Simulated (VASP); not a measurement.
# NaLu (P4/mmm) in VASP: single point with PBEsol

Aim: the single point of NaLu with PBEsol.

Program: VASP 6.6.1. These are calculated values, not measurements. Logs are shortened: lines on timing, memory, paths and dates and some standing lists are left out, and cuts for length are marked.

## 1. The cell of the first run

The structure is tetragonal, space group P4/mmm (No. 123). The conventional cell has a = 3.486 Å, b = 3.486 Å, c = 4.930 Å, α = 90.00°, β = 90.00°, γ = 90.00°. Within 4.6 Å of Lu (site symmetry 4/mmm) lie 4 Lu at 3.49 Å and 8 Na at 3.49 Å. Within 4.6 Å of Na (site symmetry 4/mmm) lie 8 Lu at 3.49 Å and 4 Na at 3.49 Å.

## 2. Single point, PBEsol

INCAR

```
PREC     = Accurate       # precision mode
ENCUT    = 520            # plane-wave cutoff, eV
EDIFF    = 1E-7           # SCF threshold, eV
ISMEAR   = 1              # smearing method
SIGMA    = 0.1            # smearing width, eV
LREAL    = False          # projectors in reciprocal space
LASPH    = True           # aspherical terms in the spheres
NELM     = 80             # most SCF steps
ALGO     = Normal         # electronic algorithm
ISIF     = 2              # what is computed and relaxed
LWAVE    = False          # write WAVECAR
LCHARG   = False          # write CHGCAR
GGA      = PS             # functional
NBANDS   = 40             # bands
```

KPOINTS

```
Automatic mesh
0
Gamma
  5 5 5
```

POSCAR

```
NaLu
1.0
    4.9302217993      0.0000000000      0.0000000000
    0.0000000000      4.9302217993      0.0000000000
    0.0000000000      0.0000000000      4.9302217993
Lu Na
2 2
Direct
    0.0000000000      0.0000000000      0.0000000000
    0.0000000000      0.5000000000      0.5000000000
    0.5000000000      0.0000000000      0.5000000000
    0.5000000000      0.5000000000      0.0000000000
```

Potentials or basis: VASP PAW PBE potentials, release 64 (Lu, Na_pv).

Launch:

```sh
$ cat potpaw_PBE.64/Lu/POTCAR potpaw_PBE.64/Na_pv/POTCAR > POTCAR
$ mpirun -np 1 vasp_std > vasp.out
```

OUTCAR:

```text
PREC = Accurate
   ENCUT = 520
   EDIFF = 1E-7
   ISMEAR = 1
   LREAL = False
   LASPH = True
   NELM = 80
   ISIF = 2
   GGA = PS

 ion  position               nearest neighbor table
   1  0.000  0.000  0.000-   2 3.49   2 3.49   2 3.49   2 3.49
   2  0.000  0.500  0.500-   1 3.49   1 3.49   1 3.49   1 3.49
   3  0.500  0.000  0.500-
   4  0.500  0.500  0.000-

  LATTYP: Found a simple cubic cell.
 ALAT       =     4.9302217993

  Lattice vectors:

 A1 = (   4.9302217993,   0.0000000000,   0.0000000000)
 A2 = (   0.0000000000,   4.9302217993,   0.0000000000)
 A3 = (   0.0000000000,   0.0000000000,   4.9302217993)

Analysis of symmetry for initial positions (statically):
=====================================================================
 Subroutine PRICEL returns following result:

  LATTYP: Found a simple tetragonal cell.
 ALAT       =     3.4861932670
 C/A-ratio  =     1.4142135624

  Lattice vectors:

 A1 = (   0.0000000000,   2.4651108996,  -2.4651108996)
 A2 = (   0.0000000000,   2.4651108996,   2.4651108996)
 A3 = (   4.9302217993,   0.0000000000,   0.0000000000)

   2 primitive cells build up your supercell.

 Routine SETGRP: Setting up the symmetry group for a
 simple cubic supercell.

 Subroutine GETGRP returns: Found 16 space group operations
 (whereof 16 operations were pure point group operations)
 out of a pool of 48 trial point group operations.

The static configuration has the point symmetry D_4h.

Analysis of symmetry for dynamics (positions and initial velocities):
=====================================================================
 Subroutine PRICEL returns following result:

  LATTYP: Found a simple tetragonal cell.
 ALAT       =     3.4861932670
 C/A-ratio  =     1.4142135624

  Lattice vectors:

 A1 = (   0.0000000000,   2.4651108996,  -2.4651108996)
 A2 = (   0.0000000000,   2.4651108996,   2.4651108996)
 A3 = (   4.9302217993,   0.0000000000,   0.0000000000)

   2 primitive cells build up your supercell.

 Routine SETGRP: Setting up the symmetry group for a
 simple cubic supercell.

 Subroutine GETGRP returns: Found 16 space group operations
 (whereof 16 operations were pure point group operations)
 out of a pool of 48 trial point group operations.

The dynamic configuration has the point symmetry D_4h.

 Subroutine INISYM returns: Found 16 space group operations
 (whereof 16 operations are pure point group operations),
 and found     2 'primitive' translations

----------------------------------------------------------------------------------------

                                     Primitive cell

  volume of cell :      59.9197

  direct lattice vectors                    reciprocal lattice vectors
     0.000000000  2.465110900 -2.465110900     0.000000000  0.202830631 -0.202830631
     0.000000000  2.465110900  2.465110900     0.000000000  0.202830631  0.202830631
     4.930221799  0.000000000  0.000000000     0.202830631  0.000000000  0.000000000

  length of vectors
     3.486193267  3.486193267  4.930221799     0.286845830  0.286845830  0.202830631

  position of ions in fractional coordinates (direct lattice)
     0.000000000  0.000000000  0.000000000
     0.500000000  0.500000000  0.500000000

  ion indices of the primitive-cell ions
   primitive index   ion index
                 1           1
                 2           3

----------------------------------------------------------------------------------------

 KPOINTS: Automatic mesh

Automatic generation of k-mesh.
 Grid dimensions read from file:
 generate k-points for:    5    5    5

 Generating k-lattice:

  Cartesian coordinates                     Fractional coordinates (reciprocal lattice)
     0.040566126  0.000000000  0.000000000     0.200000000  0.000000000  0.000000000
     0.000000000  0.040566126  0.000000000     0.000000000  0.200000000  0.000000000
     0.000000000  0.000000000  0.040566126     0.000000000  0.000000000  0.200000000

  Length of vectors
     0.040566126  0.040566126  0.040566126

  Shift w.r.t. Gamma in fractional coordinates (k-lattice)
     0.000000000  0.000000000  0.000000000

 Subroutine IBZKPT returns following result:
 ===========================================

 Found     18 irreducible k-points:

 Following reciprocal coordinates:
            Coordinates               Weight
  0.000000  0.000000  0.000000      1.000000
  0.200000  0.000000  0.000000      2.000000
  0.000000  0.200000  0.000000      4.000000
  0.400000  0.000000  0.000000      2.000000
  0.000000  0.400000  0.000000      4.000000
  0.200000  0.200000  0.000000      8.000000
[... 10 lines left out ...]
  0.200000  0.400000  0.400000      8.000000
  0.400000  0.400000  0.400000      8.000000
   k-points           NKPTS =     18   k-points in BZ     NKDIM =     18   number of bands    NBANDS=     40
   number of dos      NEDOS =    301   number of ions     NIONS =      4
   total plane-waves  NPLWV =  64000
   dimension x,y,z NGX =    40 NGY =   40 NGZ =   40
   dimension x,y,z NGXF=    80 NGYF=   80 NGZF=   80
   ions per type =               2   2
   NGX,Y,Z   is equivalent  to a cutoff of  13.49, 13.49, 13.49 a.u.
   NGXF,Y,Z  is equivalent  to a cutoff of  26.98, 26.98, 26.98 a.u.
 SYSTEM =  unknown system
   PREC   = accura    normal or accurate (medium, high low for compatibility)
   ISTART =      0    job   : 0-new  1-cont  2-samecut
   ICHARG =      2    charge: 1-file 2-atom 10-const
   ISPIN  =      1    spin polarized calculation?
   LNONCOLLINEAR =      F non collinear calculations
   LSORBIT =      F    spin-orbit coupling
   LASPH  =      T    aspherical Exc in radial PAW
   ENCUT  =  520.0 eV  38.22 Ry    6.18 a.u.   9.17  9.17  9.17*2*pi/ulx,y,z
   NELM   =     80;   NELMIN=  2; NELMDL= -5     # of ELM steps
   EDIFF  = 0.1E-06   stopping-criterion for ELM
   LREAL  =      F    real-space projection
   EDIFFG = 0.1E-05   stopping-criterion for IOM
   NSW    =      0    number of steps for IOM
   IBRION =     -1    ionic relax: 0-MD 1-quasi-New 2-CG
   NFREE  =      0    steps in history (QN), initial steepest desc. (CG)
   ISIF   =      2    stress and relaxation
   ISYM   =      2    0-nonsym 1-usesym 2-fastsym
   POTIM  = 0.5000    time-step for ionic-motion
   TEBEG  =    0.0;   TEEND  =   0.0 temperature during run
   PSTRESS=    0.0 pullay stress
   NELECT =      64.0000    total number of electrons
   NUPDOWN=      -1.0000    fix difference up-down
   EMIN   =  10.00;   EMAX   =-10.00  energy-range for DOS
   EFERMI =   0.00;   METHOD = LEGACY
   ISMEAR =     1;   SIGMA  =   0.10  broadening in eV -4-tet -1-fermi 0-gaus
   EFERMI_NEDOS =   21; number of points for ismear=-14 and -15
   IALGO  =     38    algorithm
   IMIX   =      4    mixing-type and parameters
     AMIX     =   0.40;   BMIX     =  1.00
     AMIX_MAG =   1.60;   BMIX_MAG =  1.00
  volume/ion in A,a.u.               =      29.96       202.18
  Fermi-wavevector in a.u.,A,eV,Ry     =   1.328215  2.509962 24.002785  1.764155
  Thomas-Fermi vector in A             =   2.457469
   LORBIT       =      0    0 simple, 1 ext, 2 COOP (PROOUT), +10 PAW based schemes
   GGA     = PS    functional components
   LHFCALC =     F    Hartree Fock is set to
   AEXX    =    0.0000 exact exchange contribution
   IVDW    =     0    specifies the selected vdW correction
   LEPSILON=     F    determine dielectric tensor
   LRPA    =     F    only Hartree local field effects (RPA)
 non-spin polarized calculation
 Methfessel and Paxton  Order N= 1 SIGMA  =   0.10
  energy-cutoff  :      520.00
  volume of cell :      119.84
 maximum number of plane-waves:      3243
 NGX is ok and might be reduce to    40
   NGX = 19   NGY = 19   NGZ = 19

 number of electron      63.9999980 magnetization

 Free energy of the ion-electron system (eV)
  ---------------------------------------------------
  ext. energy  EPLUGINS =         0.00000000
  ---------------------------------------------------
  free energy    TOTEN  =       -10.65416061 eV

  energy without entropy =      -10.65259579  energy(sigma->0) =      -10.65363900

 E-fermi :   1.5419     XC(G=0):  -8.9947

 val. band max:        1.5354784313   @ k =   0.0000   0.2000   0.0000
 cond. band min:       1.5662171399   @ k =   0.2000   0.4000   0.2000
 fundamental gap:      0.0307387086
 Fermi energy:         1.5418545875

 k-point     1 :       0.0000    0.0000    0.0000
  band No.  band energies     occupation
      1     -55.6954      2.00000
      2     -55.6788      2.00000
      3     -26.3849      2.00000
      4     -26.3773      2.00000
      5     -26.3773      2.00000
      6     -26.3380      2.00000
[... 32 lines left out ...]
     39       4.8601      0.00000
     40       4.8601      0.00000

 k-point     2 :       0.2000    0.0000    0.0000
  band No.  band energies     occupation
      1     -55.6954      2.00000
      2     -55.6788      2.00000
      3     -26.3859      2.00000
      4     -26.3770      2.00000
      5     -26.3770      2.00000
      6     -26.3392      2.00000
[... 32 lines left out ...]
     39       4.7561      0.00000
     40       4.7561      0.00000

 k-point     3 :       0.0000    0.2000    0.0000
  band No.  band energies     occupation
      1     -55.6938      2.00000
      2     -55.6804      2.00000
      3     -26.3802      2.00000
      4     -26.3596      2.00000
      5     -26.3582      2.00000
      6     -26.3423      2.00000
[... 32 lines left out ...]
     39       4.5400      0.00000
     40       5.4961      0.00000

 k-point     4 :       0.4000    0.0000    0.0000
  band No.  band energies     occupation
      1     -55.6954      2.00000
      2     -55.6788      2.00000
      3     -26.3877      2.00000
      4     -26.3766      2.00000
      5     -26.3766      2.00000
      6     -26.3412      2.00000
[... 32 lines left out ...]
     39       4.6043      0.00000
     40       4.6043      0.00000
[... 514 lines left out ...]
     39       4.1455      0.00000
     40       4.3828      0.00000

 k-point    17 :       0.2000    0.4000    0.4000
  band No.  band energies     occupation
      1     -55.6878      2.00000
      2     -55.6863      2.00000
      3     -26.4009      2.00000
      4     -26.3819      2.00000
      5     -26.3643      2.00000
      6     -26.3598      2.00000
[... 32 lines left out ...]
     39       4.3030      0.00000
     40       5.0466      0.00000

 k-point    18 :       0.4000    0.4000    0.4000
  band No.  band energies     occupation
      1     -55.6878      2.00000
      2     -55.6863      2.00000
      3     -26.4012      2.00000
      4     -26.3822      2.00000
      5     -26.3668      2.00000
      6     -26.3624      2.00000
[... 32 lines left out ...]
     39       4.1602      0.00000
     40       4.2724      0.00000

------------------------ aborting loop because EDIFF is reached ----------------------------------------

  FORCE on cell =-STRESS in cart. coord.  units (eV):
  Direction    XX          YY          ZZ          XY          YZ          ZX
  --------------------------------------------------------------------------------------
  -------------------------------------------------------------------------------------
  Total        0.9836259     -0.4784356     -0.4784356      0.0000000     -0.0000000      0.0000000
  in kB       13.1504663     -6.3963867     -6.3963867      0.0000000     -0.0000000      0.0000000
  external PRESSURE =       0.1192310 kB  Pullay stress =       0.0000000 kB

 VOLUME and BASIS-vectors are now :
 -----------------------------------------------------------------------------
  energy-cutoff  :      520.00
  volume of cell :      119.84
      direct lattice vectors                 reciprocal lattice vectors
     4.930221799  0.000000000  0.000000000     0.202830631  0.000000000  0.000000000
     0.000000000  4.930221799  0.000000000     0.000000000  0.202830631  0.000000000
     0.000000000  0.000000000  4.930221799     0.000000000  0.000000000  0.202830631

 POSITION                                       TOTAL-FORCE (eV/Angst)
 -----------------------------------------------------------------------------------
      0.00000      0.00000      0.00000         0.000000      0.000000      0.000000
      0.00000      2.46511      2.46511         0.000000      0.000000      0.000000
      2.46511      0.00000      2.46511        -0.000000     -0.000000     -0.000000
      2.46511      2.46511      0.00000        -0.000000     -0.000000     -0.000000
 -----------------------------------------------------------------------------------
    total drift:                               -0.000000     -0.000000     -0.000000

  FREE ENERGIE OF THE ION-ELECTRON SYSTEM (eV)
  ---------------------------------------------------
  free  energy   TOTEN  =       -10.6541606097 eV

  energy  without entropy=      -10.6525957893  energy(sigma->0) =      -10.65363900
```

It took 2.2 min on 1 thread of Oxide Virtual Turin-like, shared host; peak memory 0.25 GiB.

What came out:

| Property | Result |
| --- | --- |
| Free energy | -10.6542 eV |
| Pressure | 0.0 GPa |
| Band gap on the k mesh | zero (bands 32 and 33 overlap by 0.16 eV) |

Caveat: the PAW data sets were made with another functional, which shifts forces and pressure a little; spin-orbit coupling is left out, which moves the levels of the heavy elements.

The gap in the log of VASP goes by the Fermi energy; the results here count the filled bands.